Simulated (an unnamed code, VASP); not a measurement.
## BiRhS3 in two plane-wave programs

One calculation is typed for both programs; each brings its own data sets. How far apart do they land? The cell is generated by rule, not measured, and may not be a known phase. The cell is taken from a series of runs on this material, whose earlier steps may have relaxed, scaled, displaced or heated it; both programs get it as it stands.

Main program and level: unnamed code; plane waves, with VASP 6.6.1 beside it; PBE.

The structure was built from a prototype and need not be the compound's stable phase.

### 1. Set-up

The structure is cubic, space group Pm-3m (No. 221). The conventional cell has a = 5.277 Å, b = 5.277 Å, c = 5.277 Å, α = 90.00°, β = 90.00°, γ = 90.00°. Nearest to Bi lie 12 S at 3.73 Å. Nearest to Rh lie 6 S at 2.64 Å. Nearest to S lie 2 Rh at 2.64 Å. Farther neighbours and most contacts between anions are not listed.

As a file:

```cif
data_structure
_symmetry_space_group_name_H-M 'Pm-3m'
_symmetry_Int_Tables_number 221
_cell_length_a 5.2767
_cell_length_b 5.2767
_cell_length_c 5.2767
_cell_angle_alpha 90.000
_cell_angle_beta 90.000
_cell_angle_gamma 90.000
_cell_volume 146.92
loop_
_atom_site_label
_atom_site_type_symbol
_atom_site_symmetry_multiplicity
_atom_site_Wyckoff_symbol
_atom_site_fract_x
_atom_site_fract_y
_atom_site_fract_z
_atom_site_occupancy
Bi1 Bi 1 a 0.00000 0.00000 0.00000 1
Rh1 Rh 1 b 0.50000 0.50000 0.50000 1
S1 S 3 c 0.50000 0.50000 0.00000 1
```

### 2. VASP: relaxation of cell and atoms, PBE

The relaxed volume is the usual yardstick between codes: in a stiff, nearly cubic crystal its relative difference is about their pressure difference at one cell divided by the bulk modulus.

Lines of VASP's logs that name or quote its potential files are left out.

INCAR

```
SYSTEM = BiRhS3
PREC     = Accurate       ! precision mode
ENCUT    = 600            ! plane-wave cutoff, eV
EDIFF    = 1E-6           ! SCF threshold, eV
ISMEAR   = -1             ! smearing method
SIGMA    = 0.02           ! smearing width, eV
LREAL    = .False.        ! projectors in reciprocal space
LASPH    = .True.         ! aspherical terms in the spheres
NELM     = 100            ! most SCF steps
ALGO     = Normal         ! electronic algorithm
ISIF     = 3              ! what is computed and relaxed
LWAVE    = .False.        ! write WAVECAR
LCHARG   = .False.        ! write CHGCAR
GGA      = PE             ! functional
IBRION   = 2              ! ionic algorithm
NSW      = 100            ! ionic steps
EDIFFG   = -0.01          ! ionic threshold
```

POSCAR

```
BiRhS3
1.0
    5.2767000000      0.0000000000      0.0000000000
    0.0000000000      5.2767000000      0.0000000000
    0.0000000000      0.0000000000      5.2767000000
Bi Rh S
1 1 3
Direct
    0.0000000000      0.0000000000      0.0000000000
    0.5000000000      0.5000000000      0.5000000000
    0.5000000000      0.5000000000      0.0000000000
    0.5000000000      0.0000000000      0.5000000000
    0.0000000000      0.5000000000      0.5000000000
```

KPOINTS

```
Automatic mesh
0
Gamma
  4 4 4
  0 0 0
```

PAW data sets: Bi_d, Rh_pv and S (PBE family, release 64).

Launch:

```
mpirun -np 1 vasp_std > vasp.out
```

Numbers of over 12 decimals in the logs are rounded to 6 here.

The log of the run:

```text
[banner, memory and clock lines left out]
POSCAR found type information on POSCAR BiRhS
 POSCAR found :  3 types and       5 ions
 LDA part: xc-table for (Slater+PW92), standard interpolation
 POSCAR, INCAR and KPOINTS ok, starting setup
 FFT: planning ... GRIDC
 FFT: planning ... GRID_SOFT
 FFT: planning ... GRID
 WAVECAR not read
 entering main loop
N       E                     dE             d eps       ncg     rms          rms(c)
DAV:   1     0.469874636955E+03    0.46987E+03   -0.25982E+04   640   0.186E+03
DAV:   2     0.206066422046E+02   -0.44927E+03   -0.43950E+03   632   0.447E+02
DAV:   3    -0.205507849399E+02   -0.41157E+02   -0.38540E+02   724   0.134E+02
DAV:   4    -0.229180351703E+02   -0.23673E+01   -0.23031E+01   656   0.298E+01
DAV:   5    -0.230530016042E+02   -0.13497E+00   -0.13356E+00   864   0.580E+00    0.105E+01
DAV:   6    -0.221714858834E+02    0.88152E+00   -0.26661E+01   672   0.258E+01    0.135E+01
DAV:   7    -0.202543281120E+02    0.19172E+01   -0.10796E+01   624   0.217E+01    0.562E+00
DAV:   8    -0.202214890103E+02    0.32839E-01   -0.28569E+00   656   0.820E+00    0.295E+00
DAV:   9    -0.201287475757E+02    0.92741E-01   -0.30168E-01   760   0.313E+00    0.730E-01
DAV:  10    -0.201243154920E+02    0.44321E-02   -0.42980E-02   708   0.108E+00    0.372E-01
DAV:  11    -0.201246790597E+02   -0.36357E-03   -0.65450E-03   716   0.505E-01    0.215E-01
DAV:  12    -0.201244445706E+02    0.23449E-03   -0.23228E-03   736   0.327E-01    0.454E-02
DAV:  13    -0.201243811225E+02    0.63448E-04   -0.19649E-04   680   0.102E-01    0.164E-02
DAV:  14    -0.201243853960E+02   -0.42735E-05   -0.27254E-05   700   0.307E-02    0.819E-03
DAV:  15    -0.201243855701E+02   -0.17414E-06   -0.70590E-06   664   0.164E-02
   1 F= -.20124386E+02 E0= -.20119622E+02  d E =-.201244E+02
       N       E                     dE             d eps       ncg     rms          rms(c)
DAV:   1    -0.143410049574E+03   -0.12329E+03   -0.19146E+03   568   0.373E+02    0.873E+01
DAV:   2    -0.518200909910E+02    0.91590E+02   -0.45330E+02   608   0.226E+02    0.485E+01
DAV:   3    -0.258470295611E+02    0.25973E+02   -0.14437E+02   608   0.126E+02    0.213E+01
DAV:   4    -0.235482565552E+02    0.22988E+01   -0.20095E+01   588   0.319E+01    0.174E+01
DAV:   5    -0.231869633158E+02    0.36129E+00   -0.16657E+00   664   0.113E+01    0.133E+01
DAV:   6    -0.231625359792E+02    0.24427E-01   -0.22652E+00   656   0.110E+01    0.508E+00
DAV:   7    -0.229679801090E+02    0.19456E+00   -0.21211E+00   608   0.101E+01    0.283E+00
DAV:   8    -0.229066493907E+02    0.61331E-01   -0.36743E-01   604   0.513E+00    0.503E-01
DAV:   9    -0.229091346775E+02   -0.24853E-02   -0.48443E-02   732   0.104E+00    0.710E-01
DAV:  10    -0.229031665648E+02    0.59681E-02   -0.16467E-02   600   0.101E+00    0.325E-01
DAV:  11    -0.229036788533E+02   -0.51229E-03   -0.10015E-02   604   0.563E-01    0.219E-01
DAV:  12    -0.229029549136E+02    0.72394E-03   -0.28464E-03   588   0.419E-01    0.521E-02
DAV:  13    -0.229029494645E+02    0.54491E-05   -0.19822E-04   608   0.789E-02    0.357E-02
DAV:  14    -0.229029368233E+02    0.12641E-04   -0.56468E-05   616   0.402E-02    0.803E-03
DAV:  15    -0.229029368502E+02   -0.26941E-07   -0.52932E-06   488   0.143E-02
   2 F= -.22902937E+02 E0= -.22899015E+02  d E =-.277855E+01
       N       E                     dE             d eps       ncg     rms          rms(c)
DAV:   1    -0.240944460933E+02   -0.11915E+01   -0.20261E+01   576   0.484E+01    0.795E+00
DAV:   2    -0.245471126094E+02   -0.45267E+00   -0.15432E+01   604   0.323E+01    0.996E+00
DAV:   3    -0.230033844182E+02    0.15437E+01   -0.47454E+00   592   0.161E+01    0.227E+00
DAV:   4    -0.229502015873E+02    0.53183E-01   -0.30167E-01   608   0.476E+00    0.994E-01
DAV:   5    -0.229476479877E+02    0.25536E-02   -0.25280E-02   712   0.132E+00    0.491E-01
DAV:   6    -0.229473370316E+02    0.31096E-03   -0.25979E-03   640   0.406E-01    0.195E-01
DAV:   7    -0.229473198396E+02    0.17192E-04   -0.38623E-04   680   0.124E-01    0.961E-02
DAV:   8    -0.229473278775E+02   -0.80379E-05   -0.28472E-05   640   0.403E-02    0.314E-02
DAV:   9    -0.229473259099E+02    0.19675E-05   -0.78792E-06   576   0.149E-02    0.817E-03
DAV:  10    -0.229473259360E+02   -0.26090E-07   -0.20193E-06   376   0.131E-02
   3 F= -.22947326E+02 E0= -.22943284E+02  d E =-.282294E+01
[... lines that VASP prints between these steps are left out, but for these:]
 reached required accuracy - stopping structural energy minimisation
```

From OUTCAR (step 2):

```text
 ion  position               nearest neighbor table
   1  0.000  0.000  0.000-
   2  0.500  0.500  0.500-   3 2.64   4 2.64   5 2.64   3 2.64   4 2.64   5 2.64
   3  0.500  0.500  0.000-   2 2.64   2 2.64
   4  0.500  0.000  0.500-   2 2.64   2 2.64
   5  0.000  0.500  0.500-   2 2.64   2 2.64

----------------------------------------------------------------------------------------

  volume of cell :     146.9221

  direct lattice vectors                    reciprocal lattice vectors
     5.276700000  0.000000000  0.000000000     0.189512385  0.000000000  0.000000000
     0.000000000  5.276700000  0.000000000     0.000000000  0.189512385  0.000000000
     0.000000000  0.000000000  5.276700000     0.000000000  0.000000000  0.189512385

 Following reciprocal coordinates:
            Coordinates               Weight
  0.000000  0.000000  0.000000      1.000000
  0.250000  0.000000  0.000000      6.000000
  0.500000  0.000000  0.000000      3.000000
  0.250000  0.250000  0.000000     12.000000
  0.500000  0.250000  0.000000     12.000000
  0.500000  0.500000  0.000000      3.000000
  0.250000  0.250000  0.250000      8.000000
  0.500000  0.250000  0.250000     12.000000
  0.500000  0.500000  0.250000      6.000000
  0.500000  0.500000  0.500000      1.000000
   k-points           NKPTS =     10   k-points in BZ     NKDIM =     10   number of bands    NBANDS=     28
   number of dos      NEDOS =    301   number of ions     NIONS =      5
   total plane-waves  NPLWV =  74088
   dimension x,y,z NGX =    42 NGY =   42 NGZ =   42
   dimension x,y,z NGXF=    84 NGYF=   84 NGZF=   84
   ions per type =               1   1   3
   NGX,Y,Z   is equivalent  to a cutoff of  13.23, 13.23, 13.23 a.u.
   NGXF,Y,Z  is equivalent  to a cutoff of  26.46, 26.46, 26.46 a.u.
 SYSTEM =  BiRhS3
[...]
19       4.6322      2.00000
     20       5.0319      2.00000
     21       5.5521      2.00000
     22       5.8502      2.00000
     23       5.8502      2.00000
     24       6.1213      2.00000
     25       6.1213      2.00000
     26       6.3752      1.99998
     27       8.2983      0.00000
     28       8.6224      0.00000

 k-point     4 :       0.2500    0.2500    0.0000
  band No.  band energies     occupation
      1     -39.8205      2.00000
      2     -39.8205      2.00000
      3     -39.8197      2.00000
      4     -16.6435      2.00000
      5     -16.6409      2.00000
      6     -16.6396      2.00000
      7     -16.6383      2.00000
      8     -16.6383      2.00000
      9      -6.9933      2.00000
     10      -5.5535      2.00000
     11      -5.5166      2.00000
     12      -3.5329      2.00000
     13       1.6084      2.00000
     14       1.7091      2.00000
     15       2.2786      2.00000
     16       2.5822      2.00000
     17       3.2671      2.00000
     18       3.8736      2.00000
     19       3.9240      2.00000
     20       4.8713      2.00000
     21       5.6539      2.00000
     22       5.9133      2.00000
     23       5.9334      2.00000
     24       6.1917      2.00000
     25       6.4681      1.99836
     26       7.6288      0.00000
     27       8.3089      0.00000
     28       8.3280      0.00000

 k-point     5 :       0.5000    0.2500    0.0000
  band No.  band energies     occupation
      1     -39.8213      2.00000
      2     -39.8205      2.00000
      3     -39.8197      2.00000
      4     -16.6429      2.00000
      5     -16.6409      2.00000
      6     -16.6392      2.00000
      7     -16.6384      2.00000
      8     -16.6382      2.00000
      9      -6.4578      2.00000
     10      -5.9110      2.00000
     11      -5.4712      2.00000
     12      -3.6682      2.00000
     13       0.9162      2.00000
     14       1.7415      2.00000
     15       2.2153      2.00000
     16       2.6113      2.00000
     17       2.8581      2.00000
     18       3.8825      2.00000
     19       4.0440      2.00000
     20       4.0902      2.00000
     21       5.7495      2.00000
     22       6.2156      2.00000
     23       6.3378      2.00000
     24       6.5145      1.98345
     25       6.6299      0.54442
     26       7.7667      0.00000
     27       7.7787      0.00000
     28       8.7498      0.00000

 k-point     6 :       0.5000    0.5000    0.0000
  band No.  band energies     occupation
      1     -39.8212      2.00000
      2     -39.8212      2.00000
      3     -39.8197      2.00000
      4     -16.6424      2.00000
      5     -16.6418      2.00000
      6     -16.6392      2.00000
      7     -16.6392      2.00000
      8     -16.6364      2.00000
      9      -6.0540      2.00000
     10      -5.6416      2.00000
     11      -5.6416      2.00000
     12      -4.0657      2.00000
     13       0.6446      2.00000
     14       1.2027      2.00000
     15       2.2385      2.00000
     16       2.7967      2.00000
     17       2.7967      2.00000
     18       3.3457      2.00000
     19       3.3457      2.00000
     20       3.7210      2.00000
     21       6.5901      1.46445
     22       6.6114      0.97051
     23       6.7318      0.00458
     24       6.7518      0.00169
     25       6.7518      0.00169
     26       6.7581      0.00123
     27       9.0196      0.00000
     28       9.0196      0.00000

------------------------ aborting loop because EDIFF is reached ----------------------------------------

  FORCE on cell =-STRESS in cart. coord.  units (eV):
  Direction    XX          YY          ZZ          XY          YZ          ZX
  --------------------------------------------------------------------------------------
  augment   186.66769   186.66769   186.66769     0.00000     0.00000     0.00000
  -------------------------------------------------------------------------------------
  Total        0.0349844      0.0349844      0.0349844      0.0000000      0.0000000      0.0000000
  in kB        0.5492686      0.5492686      0.5492686      0.0000000      0.0000000      0.0000000
  external PRESSURE =       0.5492686 kB  Pullay stress =       0.0000000 kB

 VOLUME and BASIS-vectors are now :
 -----------------------------------------------------------------------------
  energy-cutoff  :      600.00
  volume of cell :      102.05
      direct lattice vectors                 reciprocal lattice vectors
     4.673046683  0.000000000 -0.000000000     0.213993154 -0.000000000  0.000000000
     0.000000000  4.673046683  0.000000000    -0.000000000  0.213993154 -0.000000000
    -0.000000000  0.000000000  4.673046683     0.000000000 -0.000000000  0.213993154

 POSITION                                       TOTAL-FORCE (eV/Angst)
 -----------------------------------------------------------------------------------
      0.00000      0.00000      0.00000         0.000000      0.000000     -0.000000
      2.33652      2.33652      2.33652        -0.000000      0.000000     -0.000000
      2.33652      2.33652      0.00000         0.000000      0.000000     -0.000000
      2.33652      0.00000      2.33652         0.000000      0.000000     -0.000000
      0.00000      2.33652      2.33652        -0.000000      0.000000      0.000000
 -----------------------------------------------------------------------------------
    total drift:                                0.000000     -0.000000     -0.000000

  FREE ENERGIE OF THE ION-ELECTRON SYSTEM (eV)
  ---------------------------------------------------
  free  energy   TOTEN  =       -22.9473259360 eV

  energy  without entropy=      -22.9392426531  energy(sigma->0) =      -22.94328429

 reached required accuracy - stopping structural energy minimisation

[... 4 further parts left out ...]
```

CONTCAR:

```
BiRhS3
   1.00000000000000
     4.6730466831767199    0.0000000000000000   -0.0000000000000000
     0.0000000000000000    4.6730466831767199    0.0000000000000000
    -0.0000000000000000    0.0000000000000000    4.6730466831767199
  Bi              Rh              S
     1     1     3
Direct
     0.0000000000000000    0.0000000000000000    0.0000000000000000
     0.5000000000000000    0.5000000000000000    0.5000000000000000
     0.5000000000000000    0.5000000000000000    0.0000000000000000
     0.5000000000000000    0.0000000000000000    0.5000000000000000
     0.0000000000000000    0.5000000000000000    0.5000000000000000
```

This run has no spin polarisation, so a moment on Rh, if there is one, isn't seen.

(Part 1 of 2 ends here.)

[Lines on the potential files, build, host, timing and source positions are cut from VASP's logs without a mark.]

[Logs are printed without paths, hosts, clocks, repeated set-up lines and the standing remarks that a program may print on its own settings, such as how far it seeks lower states.]

[Hosts, paths, dates, database ids (printed as entryN), source tags and the programs' standing remarks are cut or masked in the printed files.]

[VASP runs that did not converge can be left out without a line of their own.]
